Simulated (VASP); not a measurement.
All values below come from modified Becke-Johnson potential (mBJ), VASP's PBE PAW potentials (set 64) (plane waves; VASP).

The input files of a VASP run:

KPOINTS_OPT:
```
k-points along high-symmetry lines
11
Line-mode
Reciprocal
  0.000000   0.000000   0.000000 ! GAMMA
  0.000000   0.500000   0.000000 ! X

  0.000000   0.500000   0.000000 ! X
  0.500000   0.500000   0.000000 ! M

  0.500000   0.500000   0.000000 ! M
  0.000000   0.000000   0.000000 ! GAMMA

  0.000000   0.000000   0.000000 ! GAMMA
  0.000000   0.000000   0.500000 ! Z

  0.000000   0.000000   0.500000 ! Z
  0.000000   0.500000   0.500000 ! R

  0.000000   0.500000   0.500000 ! R
  0.500000   0.500000   0.500000 ! A

  0.500000   0.500000   0.500000 ! A
  0.000000   0.000000   0.500000 ! Z

  0.000000   0.500000   0.000000 ! X
  0.000000   0.500000   0.500000 ! R

  0.500000   0.500000   0.000000 ! M
  0.500000   0.500000   0.500000 ! A
```

**KPOINTS**
```
Automatic mesh
0
Gamma
7 7 5
0 0 0
```

File POSCAR:
```
SnO
1
    3.7256419878     0.0000000000     0.0000000000
    0.0000000000     3.7256419878     0.0000000000
    0.0000000000     0.0000000000     4.3565666385
Sn O
2 2
Direct
  0.5000000000   0.0000000000   0.7341539609
  0.0000000000   0.5000000000   0.2658460391
  0.5000000000   0.5000000000   0.0000000000
  0.0000000000   0.0000000000   0.0000000000
```

**INCAR**
```
SYSTEM = SnO
PREC = Accurate
ENCUT = 520
EDIFF = 1E-6
NELM = 200
ALGO = Normal
LREAL = .FALSE.
LASPH = .TRUE.
ISMEAR = 0
SIGMA = 0.05
METAGGA = MBJ
LMIXTAU = .TRUE.
LMAXMIX = 4
LWAVE = .FALSE.
LCHARG = .FALSE.
ISIF = 0
```

POTCAR, in this order: Sn_d O (PBE.64 set). Program: vasp_std. Read from the step before: WAVECAR.

The resulting files:

### OUTCAR
```
 ion  position               nearest neighbor table
   1  0.500  0.000  0.734-   3 2.19   4 2.19   3 2.19   4 2.19   2 3.33   2 3.33   2 3.33   2 3.33
                             2 3.51   2 3.51   2 3.51   2 3.51
   2  0.000  0.500  0.266-   3 2.19   4 2.19   4 2.19   3 2.19   1 3.33   1 3.33   1 3.33   1 3.33
                             1 3.51   1 3.51   1 3.51   1 3.51
   3  0.500  0.500  0.000-   1 2.19   2 2.19   1 2.19   2 2.19
   4  0.000  0.000  0.000-   1 2.19   2 2.19   2 2.19   1 2.19
  LATTYP: Found a simple tetragonal cell.
 ALAT       =     3.7256419878
 C/A-ratio  =     1.1693465590
 Subroutine PRICEL returns:
 Original cell was already a primitive cell.
 Subroutine GETGRP returns: Found 16 space group operations
The static configuration has the point symmetry D_2d.
 The point group associated with its full space group is D_4h.
The dynamic configuration has the point symmetry D_2d.
 Subroutine INISYM returns: Found 16 space group operations
 Subroutine IBZKPT returns following result:
 Found     30 irreducible k-points:

 Following reciprocal coordinates:
            Coordinates               Weight
  0.000000  0.000000  0.000000      1.000000
  0.142857  0.000000  0.000000      4.000000
  0.285714  0.000000  0.000000      4.000000
...
```

### OSZICAR
```
       N       E                     dE             d eps       ncg     rms          rms(c)
DAV:   1     0.597317280044E+03    0.59732E+03   -0.38598E+00  1848   0.199E+01    0.163E+00
DAV:   2     0.596918746706E+03   -0.39853E+00   -0.37729E+00  1632   0.216E+01    0.258E+00
DAV:   3     0.596563628192E+03   -0.35512E+00   -0.28818E-01  1896   0.429E+00    0.309E+00
DAV:   4     0.597203326044E+03    0.63970E+00   -0.24570E-01  1824   0.441E+00    0.282E+00
DAV:   5     0.598699326188E+03    0.14960E+01   -0.53554E-01  1496   0.518E+00    0.130E+00
DAV:   6     0.599017342440E+03    0.31802E+00   -0.62485E-02  1720   0.209E+00    0.101E+00
DAV:   7     0.599291762908E+03    0.27442E+00   -0.10855E-02  1800   0.789E-01    0.770E-01
DAV:   8     0.599651731919E+03    0.35997E+00   -0.42478E-02  1656   0.214E+00    0.360E-01
DAV:   9     0.599636039481E+03   -0.15692E-01   -0.64417E-03  1560   0.776E-01    0.231E-01
DAV:  10     0.599787506976E+03    0.15147E+00   -0.16206E-02  1656   0.917E-01    0.851E-02
DAV:  11     0.599775309442E+03   -0.12198E-01   -0.66020E-03  1544   0.649E-01    0.292E-02
DAV:  12     0.599780878276E+03    0.55688E-02   -0.30511E-04  1968   0.167E-01    0.251E-02
DAV:  13     0.599737136449E+03   -0.43742E-01   -0.12714E-04  1736   0.131E-01    0.318E-02
DAV:  14     0.599757838277E+03    0.20702E-01   -0.73079E-05  1648   0.910E-02    0.934E-03
DAV:  15     0.599752363433E+03   -0.54748E-02   -0.64417E-05  1616   0.698E-02    0.905E-03
DAV:  16     0.599757258536E+03    0.48951E-02   -0.41143E-06  1304   0.272E-02    0.437E-03
DAV:  17     0.599759409092E+03    0.21506E-02   -0.88718E-07  1072   0.973E-03    0.165E-03
DAV:  18     0.599759934870E+03    0.52578E-03   -0.85152E-07   816   0.697E-03    0.142E-03
DAV:  19     0.599760651933E+03    0.71706E-03   -0.31244E-07   760   0.566E-03    0.394E-04
DAV:  20     0.599760419280E+03   -0.23265E-03   -0.83713E-08   744   0.329E-03    0.676E-04
DAV:  21     0.599760722515E+03    0.30324E-03   -0.27339E-08   728   0.197E-03    0.470E-04
DAV:  22     0.599760799767E+03    0.77252E-04   -0.17326E-08   744   0.141E-03    0.287E-04
DAV:  23     0.599760762985E+03   -0.36782E-04   -0.78403E-09   736   0.797E-04    0.216E-04
DAV:  24     0.599760981677E+03    0.21869E-03   -0.80253E-09   744   0.762E-04    0.106E-04
DAV:  25     0.599760911615E+03   -0.70061E-04   -0.32571E-09   728   0.620E-04    0.533E-05
DAV:  26     0.599760961984E+03    0.50369E-04   -0.15490E-09   744   0.398E-04    0.571E-05
DAV:  27     0.599760929433E+03   -0.32551E-04   -0.54997E-10   744   0.289E-04    0.207E-05
DAV:  28     0.599760927270E+03   -0.21626E-05   -0.21614E-10   744   0.142E-04    0.251E-05
DAV:  29     0.599760924457E+03   -0.28130E-05   -0.10504E-10   744   0.109E-04    0.262E-05
DAV:  30     0.599760930810E+03    0.63530E-05   -0.63251E-11   744   0.761E-05    0.270E-05
DAV:  31     0.599760923468E+03   -0.73425E-05   -0.84133E-11   744   0.949E-05    0.128E-05
DAV:  32     0.599760919918E+03   -0.35493E-05   -0.44714E-11   728   0.604E-05    0.821E-06
DAV:  33     0.599760918991E+03   -0.92705E-06   -0.16592E-11   744   0.429E-05
   1 F= 0.59976092E+03 E0= 0.59976112E+03  d E =-.395687E-03
       N       E                     dE             ncg
       N       E                     dE             ncg
       N       E                     dE             ncg
       N       E                     dE             ncg
```

### OUTCAR
```
------------------------ aborting loop because EDIFF is reached ----------------------------------------
  volume of cell :       60.47
      direct lattice vectors                 reciprocal lattice vectors
     3.725641988  0.000000000  0.000000000     0.268410117  0.000000000  0.000000000
     0.000000000  3.725641988  0.000000000     0.000000000  0.268410117  0.000000000
     0.000000000  0.000000000  4.356566639     0.000000000  0.000000000  0.229538552
 POSITION                                       TOTAL-FORCE (eV/Angst)
 -----------------------------------------------------------------------------------
      1.86282      0.00000      3.19839         0.000000      0.000000     -7.363437
      0.00000      1.86282      1.15818         0.000000      0.000000      7.363437
      1.86282      1.86282      0.00000         0.000000     -0.000000      0.000000
      0.00000      0.00000      0.00000        -0.000000     -0.000000      0.000000
 -----------------------------------------------------------------------------------
    total drift:                                0.000000      0.000000      0.000000
  FREE ENERGIE OF THE ION-ELECTRON SYSTEM (eV)
  ---------------------------------------------------
  free  energy   TOTEN  =       599.7609189913 eV

  energy  without entropy=      599.7613146784  energy(sigma->0) =      599.76111683

     CMBJ =    1.0000

     CMBJA=   -0.0120

     CMBJB=    1.0230

     CMBJE=    0.5000

    CMBJ =    1.3012
```
(Selected blocks of OUTCAR.)

File OUTCAR:
```
 val. band max:        9.7961726958   @ k =   0.1429   0.0000   0.0000

 cond. band min:       9.8951826065   @ k =   0.0000   0.0000   0.2000


 Fermi energy:         9.8191501323

 k-point     1 :       0.0000    0.0000    0.0000
  band No.  band energies     occupation
      1     -13.5741      2.00000
      2     -12.9443      2.00000
      3     -12.9443      2.00000
      4     -12.9305      2.00000
      5     -12.8302      2.00000
      6     -12.7919      2.00000
      7     -12.7662      2.00000
      8     -12.7662      2.00000
      9     -12.7600      2.00000
     10     -12.7279      2.00000
     11     -12.3932      2.00000
     12      -9.7058      2.00000
     13       1.8535      2.00000
     14       2.0019      2.00000
     15       2.5375      2.00000
     16       2.5375      2.00000
     17       5.3278      2.00000
     18       5.6866      2.00000
     19       5.6866      2.00000
     20      10.0619      0.00000
     21      13.2244      0.00000
     22      13.8548      0.00000
     23      13.8548      0.00000
     24      16.0196      0.00000

 k-point     2 :       0.1429    0.0000    0.0000
  band No.  band energies     occupation
      1     -13.5597      2.00000
      2     -12.9919      2.00000
      3     -12.9425      2.00000
      4     -12.9351      2.00000
      5     -12.9153      2.00000
      6     -12.8288      2.00000
      7     -12.7821      2.00000
      8     -12.7741      2.00000
      9     -12.7364      2.00000
     10     -12.6928      2.00000
     11     -12.1489      2.00000
     12      -9.8008      2.00000
     13       1.6599      2.00000
     14       2.0949      2.00000
     15       2.6762      2.00000
     16       2.7599      2.00000
     17       5.0873      2.00000
     18       5.5059      2.00000
     19       5.5108      2.00000
     20       9.7962      1.48424
     21      12.9762      0.00000
     22      13.7253      0.00000
     23      14.0102      0.00000
     24      16.3787      0.00000
...
```

mBJ is a potential without an energy functional, so only the levels count. Unless said otherwise, spin-orbit coupling is left out, though it shifts the bands of the heavy elements here.

The compound is SnO in the litharge structure. This cell is one point of a volume scan, at 0.88 of the reference volume. Here it is a metal: the "val. band max" and "cond. band min" in OUTCAR are only the mesh levels next to the Fermi energy, not the edges of a gap.
